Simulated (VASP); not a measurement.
Output of a VASP run:

OUTCAR:
```
 ion  position               nearest neighbor table
   1  0.425  0.759  0.563-  10 1.60  12 1.60   7 1.61   5 1.61   3 3.09   3 3.09
   2  0.575  0.241  0.063-   9 1.60  11 1.60   8 1.61   6 1.61   4 3.09   4 3.09
   3  0.759  0.425  0.437-   9 1.60  12 1.60   5 1.61   7 1.61   1 3.09   1 3.09
   4  0.241  0.575  0.937-  10 1.60  11 1.60   6 1.61   8 1.61   2 3.09   2 3.09
   5  0.125  0.640  0.451-   3 1.61   1 1.61
   6  0.875  0.360  0.951-   4 1.61   2 1.61
   7  0.640  0.125  0.549-   1 1.61   3 1.61
   8  0.360  0.875  0.049-   2 1.61   4 1.61
   9  0.670  0.330  0.250-   2 1.60   3 1.60
  10  0.330  0.670  0.750-   1 1.60   4 1.60
  11  0.389  0.389  0.000-   2 1.60   4 1.60
  12  0.611  0.611  0.500-   1 1.60   3 1.60
  LATTYP: Found a base centered orthorhombic cell.
 ALAT       =     5.0049630866
 B/A-ratio  =     1.8122064964
 C/A-ratio  =     1.6361509283
 Subroutine PRICEL returns:
 Original cell was already a primitive cell.
 Subroutine GETGRP returns: Found  4 space group operations
The static configuration has the point symmetry C_2 .
 The point group associated with its full space group is D_2 .
The dynamic configuration has the point symmetry C_2 .
 Subroutine INISYM returns: Found  4 space group operations
 Subroutine IBZKPT returns following result:
 Found     26 irreducible k-points:

 Following reciprocal coordinates:
            Coordinates               Weight
  0.000000  0.000000  0.000000      1.000000
  0.166667  0.000000  0.000000      4.000000
  0.333333  0.000000  0.000000      4.000000
  0.500000 -0.000000  0.000000      2.000000
  0.166667  0.166667  0.000000      2.000000
  0.333333  0.166667  0.000000      4.000000
  0.500000  0.166667  0.000000      4.000000
 -0.333333  0.166667  0.000000      4.000000
 -0.166667  0.166667  0.000000      2.000000
  0.333333  0.333333  0.000000      2.000000
  0.500000  0.333333  0.000000      4.000000
 -0.333333  0.333333  0.000000      2.000000
  0.500000  0.500000  0.000000      1.000000
  0.000000  0.000000  0.333333      2.000000
  0.166667  0.000000  0.333333      8.000000
  0.333333  0.000000  0.333333      8.000000
  0.500000 -0.000000  0.333333      4.000000
  0.166667  0.166667  0.333333      4.000000
  0.333333  0.166667  0.333333      8.000000
  0.500000  0.166667  0.333333      8.000000
 -0.333333  0.166667  0.333333      8.000000
 -0.166667  0.166667  0.333333      4.000000
  0.333333  0.333333  0.333333      4.000000
  0.500000  0.333333  0.333333      8.000000
 -0.333333  0.333333  0.333333      4.000000
  0.500000  0.500000  0.333333      2.000000
   k-points           NKPTS =     26   k-points in BZ     NKDIM =     26   number of bands    NBANDS=     39
   number of dos      NEDOS =    601   number of ions     NIONS =     12
   total plane-waves  NPLWV = 102400
   dimension x,y,z NGX =    40 NGY =   40 NGZ =   64
   dimension x,y,z NGXF=    80 NGYF=   80 NGZF=  128
   ions per type =               4   8
   PREC   = accura    normal or accurate (medium, high low for compatibility)
   ISTART =      0    job   : 0-new  1-cont  2-samecut
   ICHARG =      2    charge: 1-file 2-atom 10-const
   ISPIN  =      1    spin polarized calculation?
   LNONCOLLINEAR =      F non collinear calculations
   LSORBIT =      F    spin-orbit coupling
   INIWAV =      1    electr: 0-lowe 1-rand  2-diag
   ENCUT  =  520.0 eV  38.22 Ry    6.18 a.u.   9.63  9.63 15.23*2*pi/ulx,y,z
   NELM   =    100;   NELMIN=  2; NELMDL= -5     # of ELM steps
   EDIFF  = 0.1E-06   stopping-criterion for ELM
   LREAL  =      F    real-space projection
   NLSPLINE    = F    spline interpolate recip. space projectors
   LMAXMIX     =    2 max onsite mixed and CHGCAR
   VOSKOWN=      0    Vosko Wilk Nusair interpolation
   EDIFFG = 0.1E-05   stopping-criterion for IOM
   NSW    =      0    number of steps for IOM
   NBLOCK =      1;   KBLOCK =      1    inner block; outer block
   IBRION =     -1    ionic relax: 0-MD 1-quasi-New 2-CG
   NFREE  =      0    steps in history (QN), initial steepest desc. (CG)
...
```

OSZICAR:
```
       N       E                     dE             d eps       ncg     rms          rms(c)
DAV:   1     0.430120034825E+03    0.43012E+03   -0.33445E+04  2036   0.150E+03
DAV:   2    -0.112177868422E+03   -0.54230E+03   -0.52975E+03  2660   0.348E+02
DAV:   3    -0.150998374854E+03   -0.38821E+02   -0.38656E+02  2378   0.104E+02
DAV:   4    -0.151591908595E+03   -0.59353E+00   -0.59245E+00  2408   0.138E+01
DAV:   5    -0.151604568306E+03   -0.12660E-01   -0.12654E-01  2364   0.195E+00    0.306E+01
DAV:   6    -0.127746585887E+03    0.23858E+02   -0.38513E+01  2252   0.277E+01    0.171E+01
DAV:   7    -0.116901214967E+03    0.10845E+02   -0.21179E+00  2378   0.106E+01    0.577E+00
DAV:   8    -0.126977497447E+03   -0.10076E+02   -0.48368E+00  2259   0.106E+01    0.367E+00
DAV:   9    -0.118531472676E+03    0.84460E+01   -0.26309E+00  2224   0.814E+00    0.105E+00
DAV:  10    -0.118619449752E+03   -0.87977E-01   -0.51050E-01  2070   0.489E+00    0.980E-01
DAV:  11    -0.118602723931E+03    0.16726E-01   -0.11654E-02  2392   0.750E-01    0.761E-01
DAV:  12    -0.119096371954E+03   -0.49365E+00   -0.22327E-01  2098   0.340E+00    0.242E-01
DAV:  13    -0.119018058067E+03    0.78314E-01   -0.76811E-02  2308   0.202E+00    0.320E-01
DAV:  14    -0.119063007456E+03   -0.44949E-01   -0.11192E-02  2259   0.865E-01    0.185E-01
DAV:  15    -0.119075942403E+03   -0.12935E-01   -0.17219E-02  2035   0.123E+00    0.953E-02
DAV:  16    -0.119096105118E+03   -0.20163E-01   -0.56028E-03  2042   0.581E-01    0.491E-02
DAV:  17    -0.119097498699E+03   -0.13936E-02   -0.55202E-04  2161   0.204E-01    0.343E-02
DAV:  18    -0.119098890760E+03   -0.13921E-02   -0.42691E-04  2329   0.178E-01    0.110E-02
DAV:  19    -0.119099014797E+03   -0.12404E-03   -0.73273E-05  2322   0.723E-02    0.162E-02
DAV:  20    -0.119099047001E+03   -0.32204E-04   -0.13777E-05  2364   0.346E-02    0.946E-03
DAV:  21    -0.119099055748E+03   -0.87469E-05   -0.11211E-05  2329   0.323E-02    0.521E-03
DAV:  22    -0.119099067853E+03   -0.12106E-04   -0.27876E-06  2350   0.161E-02    0.385E-03
DAV:  23    -0.119099076057E+03   -0.82032E-05   -0.24543E-06  2308   0.135E-02    0.184E-03
DAV:  24    -0.119099076941E+03   -0.88425E-06   -0.79152E-07  2336   0.629E-03    0.634E-04
DAV:  25    -0.119099077065E+03   -0.12456E-06   -0.46928E-08  1553   0.187E-03    0.201E-04
DAV:  26    -0.119099077119E+03   -0.53942E-07   -0.24707E-08  1553   0.122E-03
   1 F= -.11909908E+03 E0= -.11909908E+03  d E =0.000000E+00
       N       E                     dE             ncg
       N       E                     dE             ncg
       N       E                     dE             ncg
```

OUTCAR:
```
------------------------ aborting loop because EDIFF is reached ----------------------------------------
  FORCE on cell =-STRESS in cart. coord.  units (eV):
  Direction    XX          YY          ZZ          XY          YZ          ZX
  --------------------------------------------------------------------------------------
  Total       -0.0322634      0.1032705      0.0569050      0.0000000      0.0000000      0.0000000
  in kB       -0.2781099      0.8901911      0.4905207      0.0000000      0.0000000      0.0000000
  external PRESSURE =       0.3675340 kB  Pullay stress =       0.0000000 kB
  volume of cell :      185.87
      direct lattice vectors                 reciprocal lattice vectors
     2.502481543 -4.535013310  0.000000000     0.199801673 -0.110253260  0.000000000
     2.502481543  4.535013310  0.000000000     0.199801673  0.110253260  0.000000000
     0.000000000  0.000000000  8.188875000     0.000000000  0.000000000  0.122116896
 POSITION                                       TOTAL-FORCE (eV/Angst)
 -----------------------------------------------------------------------------------
      2.96414      1.51568      4.60723         0.006069      0.004335     -0.008389
      2.04082     -1.51568      0.51280        -0.006069     -0.004335     -0.008389
      2.96414     -1.51568      3.58164         0.006069     -0.004335      0.008389
      2.04082      1.51568      7.67608        -0.006069      0.004335      0.008389
      1.91547      2.33507      3.69712        -0.011667     -0.009257     -0.006511
      3.08949     -2.33507      7.79155         0.011667      0.009257     -0.006511
      1.91547     -2.33507      4.49176        -0.011667      0.009257      0.006511
      3.08949      2.33507      0.39732         0.011667     -0.009257      0.006511
      2.50248     -1.54433      2.04722         0.000000      0.000304     -0.000000
      2.50248      1.54433      6.14166         0.000000     -0.000304     -0.000000
      1.94841      0.00000      0.00000         0.003411     -0.000000     -0.000000
      3.05655      0.00000      4.09444        -0.003411     -0.000000     -0.000000
 -----------------------------------------------------------------------------------
    total drift:                               -0.000000      0.000000     -0.000000
  FREE ENERGIE OF THE ION-ELECTRON SYSTEM (eV)
  ---------------------------------------------------
  free  energy   TOTEN  =      -119.0990771194 eV

  energy  without entropy=     -119.0990771194  energy(sigma->0) =     -119.09907712

 total charge

# of ion       s       p       d       tot
------------------------------------------
    1        0.627   1.004   0.000   1.631
    2        0.627   1.004   0.000   1.631
    3        0.627   1.004   0.000   1.631
    4        0.627   1.004   0.000   1.631
    5        1.554   3.734   0.000   5.288
    6        1.554   3.734   0.000   5.288
    7        1.554   3.734   0.000   5.288
    8        1.554   3.734   0.000   5.288
    9        1.550   3.755   0.000   5.305
   10        1.550   3.755   0.000   5.305
   11        1.550   3.754   0.000   5.304
   12        1.550   3.754   0.000   5.304
--------------------------------------------------
tot         14.927  33.970   0.000  48.896

 Electric field gradients after diagonalization (V/A^2)
 (convention: |V_zz| > |V_xx| > |V_yy|)
----------------------------------------------------------------------
 ion       V_xx      V_yy      V_zz     asymmetry (V_yy - V_xx)/ V_zz
----------------------------------------------------------------------
   1      -3.217    -1.144     4.361       0.475
   2      -3.217    -1.144     4.361       0.475
   3      -3.217    -1.144     4.361       0.475
   4      -3.217    -1.144     4.361       0.475
   5     -50.751   -37.806    88.557       0.146
   6     -50.751   -37.806    88.557       0.146
   7     -50.751   -37.806    88.557       0.146
   8     -50.751   -37.806    88.557       0.146
   9     -47.476   -47.214    94.690       0.003
  10     -47.476   -47.214    94.690       0.003
  11     -47.325   -47.314    94.638       0.000
  12     -47.325   -47.314    94.638       0.000
```
(Selected blocks of OUTCAR.)

**POSCAR**
```
SiO2
1
    2.5024815433    -4.5350133100     0.0000000000
    2.5024815433     4.5350133100     0.0000000000
    0.0000000000     0.0000000000     8.1888750004
Si O
4 8
Direct
  0.4251317850   0.7593501644   0.5626209500
  0.5748682150   0.2406498356   0.0626209500
  0.7593501644   0.4251317850   0.4373790500
  0.2406498356   0.5748682150   0.9373790500
  0.1252661657   0.6401639493   0.4514805116
  0.8747338343   0.3598360507   0.9514805116
  0.6401639493   0.1252661657   0.5485194884
  0.3598360507   0.8747338343   0.0485194884
  0.6702670958   0.3297329042   0.2500000000
  0.3297329042   0.6702670958   0.7500000000
  0.3892959303   0.3892959303   0.0000000000
  0.6107040697   0.6107040697   0.5000000000
```

Task: Reconstruct the remaining input files.

Result: Several could match; the one computed here: the input of the run itself, r2SCAN meta-GGA, plane waves, VASP's PBE PAW potentials (set 64).

### KPOINTS_OPT
```
k-points along high-symmetry lines
5
Line-mode
Reciprocal
  0.000000   0.000000   0.000000 ! GAMMA
 -0.500000   0.500000   0.000000 ! Y

 -0.500000   0.500000   0.000000 ! Y
 -0.326249   0.673751   0.000000 ! C_0

  0.326249   0.326249   0.000000 ! SIGMA_0
  0.000000   0.000000   0.000000 ! GAMMA

  0.000000   0.000000   0.000000 ! GAMMA
  0.000000   0.000000   0.500000 ! Z

  0.000000   0.000000   0.500000 ! Z
  0.326249   0.326249   0.500000 ! A_0

 -0.326249   0.673751   0.500000 ! E_0
 -0.500000   0.500000   0.500000 ! T

 -0.500000   0.500000   0.500000 ! T
 -0.500000   0.500000   0.000000 ! Y

  0.000000   0.000000   0.000000 ! GAMMA
  0.000000   0.500000   0.000000 ! S

  0.000000   0.500000   0.000000 ! S
  0.000000   0.500000   0.500000 ! R

  0.000000   0.500000   0.500000 ! R
  0.000000   0.000000   0.500000 ! Z

  0.000000   0.000000   0.500000 ! Z
 -0.500000   0.500000   0.500000 ! T
```

INCAR:
```
EDIFF = 1E-7
LMIXTAU = .True.
LREAL = .False.   # projection in real space or not
NEDOS = 601
LEFG = .True.
METAGGA = R2SCAN
PREC = Accurate
NELM = 100   # most electronic steps
LCHARG = .False.
LORBIT = 11
LWAVE = .False.
ISMEAR = -5
ENCUT = 520   # plane-wave cut-off (eV)
LASPH = .True.   # aspherical one-centre terms
SYSTEM = SiO2
ALGO = Normal
ISIF = 2   # forces and stress, cell fixed
```

File KPOINTS:
```
Automatic mesh
0
Gamma
6 6 3
0 0 0
```

POTCAR, in this order: Si O (PBE.64 set). Program: vasp_std.

The path is coarsely sampled, so an indirect gap can come out somewhat too large.

The structure comes from a computed database's SiO2 entry (C222_1); how it stands against other phases isn't given here. It was relaxed first.
